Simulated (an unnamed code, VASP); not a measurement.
# SnTe in two plane-wave programs, part 2 of 2

One calculation is typed for both programs; each brings its own data sets. How far apart do they land? The cell is taken from a series of runs on this material, whose earlier steps may have relaxed, scaled, displaced or heated it; both programs get it as it stands.

VASP 6.6.1 and the unnamed code.

So far: The structure; the unnamed code: single point, PBE; VASP: single point, PBE.

### Step 4. Comparison

Known differences besides the potentials themselves: the unnamed code cuts the interaction across the vacuum, VASP repeats the sheet with a dipole correction (LDIPOL); the data sets hold 180 valence electrons in the unnamed code (on its PAW soft_1 files) and 120 in VASP; the cutoff is 420 eV in the unnamed code and 400 eV in VASP. Total energies have different zeros and are not compared.

Compared:

```tsv
quantity	unnamed code	VASP	difference
gap on the k mesh (eV)	0.957	0.957	+0.001
```

Forces on 8 of the 12 atoms, those with the largest forces and the largest differences (eV/Å; atoms numbered as in POSCAR):

```tsv
atom	unnamed code x, y, z	VASP x, y, z
Sn1	-0.013, 0.000, 0.026	-0.020, 0.000, 0.015
Sn2	0.004, 0.000, -0.045	-0.001, 0.000, -0.035
Sn5	0.004, 0.000, 0.045	-0.001, 0.000, 0.035
Sn6	-0.013, 0.000, -0.026	-0.020, 0.000, -0.015
Te7	0.009, 0.000, -0.074	0.016, 0.000, -0.082
Te8	0.001, 0.000, -0.113	0.008, 0.000, -0.102
Te11	0.001, 0.000, 0.113	0.008, 0.000, 0.102
Te12	0.009, 0.000, 0.074	0.016, 0.000, 0.082
```

The forces differ by 7.0 meV/Å r.m.s., which is 21.0 % of the r.m.s. force of 0.033 eV/Å (both taken over all components). A gap on the mesh is an upper bound, since the band edges may lie between its points. Where the cell holds vacuum, a pressure given here is an average over it and none of the material.

### Step 5. The unnamed code: single point, PBE, spin-orbit coupling

A single point takes one fixed geometry, so differences don't come from the geometry; what else differs is listed under the comparison. This pair takes another cell of the material, with 4 atoms against 12 for the pair before.

The cell is taken from a series of runs on this material, whose earlier steps may have relaxed, scaled, displaced or heated it; both programs get it as it stands.

input.yaml

```yaml
crystal:
  lattice:
    - [4.6712448438, 0.0, 0.0]
    - [0.0, 4.5447962522, 0.0]
    - [0.0, 0.0, 29.4]
  atoms:
    - { symbol: Sn, position: [0.0811303308, 0.25, 0.4534961932] }
    - { symbol: Sn, position: [0.5811303308, 0.75, 0.5465038068] }
    - { symbol: Te, position: [0.5288696692, 0.75, 0.447203926] }
    - { symbol: Te, position: [0.0288696692, 0.25, 0.552796074] }
  periodic: [true, true, false]
kpoints:
  mp_grid: { grid: [4, 4, 1] }
  band_path:
    path:
      - [0.0, 0.0, 0.0]
      - [0.5, 0.0, 0.0]
      - [0.5, 0.5, 0.0]
      - [0.0, 0.5, 0.0]
      - [0.4, 0.0, 0.0]
      - [0.0, 0.4, 0.0]
    npoints: 1
hamiltonian:
  xc: pbe
  pseudopotentials: { kind: paw_fr, paw: { folder: soft_1 } }
scf:
  occupations: { method: fermi_dirac, width: 0.02 }
  n_extra_bands: 10
magnetization:
  noncollinear: true
  spin_orbit: true
output:
  eigenvalues: true
  forces: true
  stress: true
```

Command:

```
$ dft run input.yaml --threads 3 --pin off --max-ram 92160MiB --backend cuda --events-out ev --progress --plain --runs-dir out --devices 1 --max-vram 13GiB
```

Numbers of over 12 decimals in the logs are rounded to 6 here.

What it wrote:

```text
[...]
GPUs: using 1 of 1 available (devices: 1).
[...]
non-collinear run that drives no moment, with spin-orbit: no starting moment large enough to seed its density (crystal.atoms[].spin), no starting occupations that ask for one, no magnetisation constraint and no magnetic field, so the semilocal B_xc is pinned to zero
[...]
k-point 1: bands = [... 56 lower, -5.2871, -5.1887, -4.9160, -4.8368, -2.9470, -2.9366, -2.4667, -2.3890, ... 6 higher]
  k-point 2: bands = [... 56 lower, -4.8270, -4.8270, -4.6547, -4.6547, -3.2211, -3.2211, -3.1084, -3.1084, ... 6 higher]
  k-point 8: bands = [... 56 lower, -6.0332, -6.0332, -5.9094, -5.9094, -1.6354, -1.6354, -1.5860, -1.5860, ... 6 higher]
  ° read free of the cell's end (the report's vacuum.weakly_bound_levels)
[key lines of the parts left out:]
SCF converged after 8 iterations
Magnetization: |M| = 0.0000 μB,  M = (+0.0000, +0.0000, +0.0000) μB
Free energy (F): -26019.312107 eV
Fermi energy:    -3.886049 eV
P = ½ c Tr σ = -0.1576 N/m
```

Elapsed: 19 s, on 1 × NVIDIA H100 80GB HBM3 (shared by up to 6 runs) with 3 threads of AMD EPYC 7R13 (Zen 3), shared host; peak memory 1.3 GiB.

### Step 6. VASP: single point, PBE, spin-orbit coupling

The same cell, functional, mesh and smearing now go to VASP, with its own data sets.

INCAR

```
SYSTEM = SnTe
PREC = Accurate
ENCUT = 400
EDIFF = 1E-06
NELM = 200
ISMEAR = -1
SIGMA = 0.02
LREAL = .FALSE.
ALGO = Normal
GGA = PE
LNONCOLLINEAR = .TRUE.
MAGMOM = 0 0 0 0 0 0 0 0 0 0 0 0
NBANDS = 52
GGA_COMPAT = .FALSE.
LASPH = .TRUE.
LSORBIT = .TRUE.
LORBIT = 11
LWAVE = .FALSE.
LCHARG = .FALSE.
ISIF = 2
LDIPOL = .TRUE.
IDIPOL = 3
DIPOL = 0.5 0.5 0.5
LVHAR = .TRUE.
EFERMI = MIDGAP
NELMDL = -8
KPAR = 2
```

POSCAR

```
SnTe
1.0
    4.6712448438      0.0000000000      0.0000000000
    0.0000000000      4.5447962522      0.0000000000
    0.0000000000      0.0000000000     29.4000000000
Sn Te
2 2
Direct
    0.0811303308      0.2500000000      0.4534961932
    0.5811303308      0.7500000000      0.5465038068
    0.5288696692      0.7500000000      0.4472039260
    0.0288696692      0.2500000000      0.5527960740
```

KPOINTS

```
Automatic mesh
0
Gamma
4 4 1
0 0 0
```

The projector-augmented-wave data sets are Sn_d and Te (PBE family, release 64).

Command:

```
$ mpirun -np 2 vasp_ncl
```

What it wrote:

```text
[banner, memory and clock lines left out]
running    2 mpi-ranks, on    1 nodes
[...]
LDA part: xc-table for (Slater+PW92), standard interpolation
 POSCAR, INCAR and KPOINTS ok, starting setup
[...]
entering main loop
       N       E                     dE             d eps       ncg     rms          rms(c)
DAV:   1     0.259196392468E+03    0.25920E+03   -0.14344E+04  1576   0.951E+02
DAV:   2     0.134180355104E+02   -0.24578E+03   -0.24009E+03  1572   0.244E+02
DAV:   3    -0.140447605930E+02   -0.27463E+02   -0.27144E+02  1528   0.970E+01
DAV:   4    -0.153313289072E+02   -0.12866E+01   -0.12771E+01  1532   0.241E+01
[...]
DAV:  27    -0.151872559225E+02   -0.19155E-05   -0.29795E-08   928   0.474E-04    0.816E-05
DAV:  28    -0.151872569951E+02   -0.10726E-05   -0.21750E-08   792   0.337E-04    0.499E-05
DAV:  29    -0.151872571987E+02   -0.20358E-06   -0.24973E-09   724   0.178E-04
   1 F= -.15187257E+02 E0= -.15187257E+02  d E =-.592708E-15  mag=    -0.0000     0.0000    -0.0000
```

Hardware: 2 MPI ranks of Intel Xeon Platinum 8375C at 2.90GHz (Ice Lake), shared host.

From OUTCAR (step 6):

```text
  Total       -0.3320929     -0.1238008     -0.1674799      0.0000000      0.0000000      0.0000000
  in kB       -0.8524635     -0.3177895     -0.4299114      0.0000000      0.0000000      0.0000000
  external PRESSURE =      -0.5333881 kB  Pullay stress =       0.0000000 kB

 POSITION                                       TOTAL-FORCE (eV/Angst)
 -----------------------------------------------------------------------------------
      0.37898      1.13620     13.33279         0.011677      0.000000      0.051613
      2.71460      3.40860     16.06721         0.011677      0.000000     -0.051613
      2.47048      3.40860     13.14780        -0.011677     -0.000000     -0.004596
      0.13486      1.13620     16.25220        -0.011677     -0.000000      0.004596
 -----------------------------------------------------------------------------------
    total drift:                               -0.000623      0.000000      0.000000

  FREE ENERGIE OF THE ION-ELECTRON SYSTEM (eV)
  ---------------------------------------------------
  free  energy   TOTEN  =       -15.1872571987 eV

  energy  without entropy=      -15.1872571987  energy(sigma->0) =      -15.18725720

 magnetization (x)
# of ion       s       p       d       tot
------------------------------------------
    1        0.000  -0.000   0.000   0.000
    2        0.000   0.000  -0.000   0.000
    3        0.000   0.000   0.000   0.000
    4        0.000   0.000   0.000   0.000
--------------------------------------------------
tot          0.000   0.000   0.000   0.000

 magnetization (y)
# of ion       s       p       d       tot
------------------------------------------
    1       -0.000   0.000  -0.000  -0.000
    2        0.000  -0.000   0.000   0.000
    3       -0.000   0.000   0.000   0.000
    4        0.000  -0.000  -0.000  -0.000
--------------------------------------------------
tot          0.000   0.000   0.000   0.000

 magnetization (z)
# of ion       s       p       d       tot
------------------------------------------
    1        0.000   0.000   0.000   0.000
    2        0.000   0.000   0.000   0.000
    3        0.000  -0.000   0.000  -0.000
    4        0.000  -0.000   0.000  -0.000
--------------------------------------------------
tot          0.000   0.000   0.000   0.000

[... 3 further parts left out ...]
[key lines of the parts left out:]
E-fermi :  -1.7505
```

### Step 7. Comparison

What differs besides the data sets and the points named for the pairs above, as far as they apply: spin-orbit coupling enters by fully relativistic files in the unnamed code and inside the spheres in VASP; the data sets hold 60 valence electrons in the unnamed code (on its PAW fully relativistic soft_1 files) and 40 in VASP. Total energies have different zeros and are not compared.

Compared:

```tsv
quantity	unnamed code	VASP	difference
gap on the k mesh (eV)	1.348	1.357	-0.009
```

Forces (eV/Å; atoms numbered as in POSCAR):

```tsv
atom	unnamed code x, y, z	VASP x, y, z
Sn1	0.020, 0.000, 0.066	0.012, 0.000, 0.052
Sn2	0.020, 0.000, -0.066	0.012, 0.000, -0.052
Te3	-0.020, 0.000, 0.010	-0.012, 0.000, -0.005
Te4	-0.020, 0.000, -0.010	-0.012, 0.000, 0.005
```

The forces differ by 9.5 meV/Å r.m.s., which is 42.9 % of the r.m.s. force of 0.022 eV/Å (both taken over all components). A gap on the mesh is an upper bound, since the band edges may lie between its points. Where the cell holds vacuum, a pressure given here is an average over it and none of the material.

### Step 8. Results

| Quantity | Value |
| --- | --- |
| r.m.s. force difference (single point, PBE) | 7.0 meV/Å |
| difference in gap on the k mesh (single point, PBE, spin-orbit coupling) | -0.0088 eV |
| r.m.s. force difference (single point, PBE, spin-orbit coupling) | 9.5 meV/Å |

**Reading.** The r.m.s. force difference is 9.5 meV/Å (single point, PBE, spin-orbit coupling), within the 12 meV/Å picked in this series as the mark of a large difference. The data sets hold unlike numbers of valence electrons (180 in the unnamed code and 120 in VASP and 60 in the unnamed code and 40 in VASP), so part of the differences may come from the potentials. Such differences can come from data sets, numerical settings and the points named under the comparisons, not from the functional's error against experiment.

[Lines on the potential files, build, host, timing and source positions are cut from VASP's logs without a mark.]

[Logs are printed without paths, hosts, clocks, repeated set-up lines and the standing remarks that a program may print on its own settings, such as how far it seeks lower states.]

[Hosts, paths, dates, database ids (printed as entryN), source tags and the programs' standing remarks are cut or masked in the printed files.]

[VASP runs that did not converge can be left out without a line of their own.]
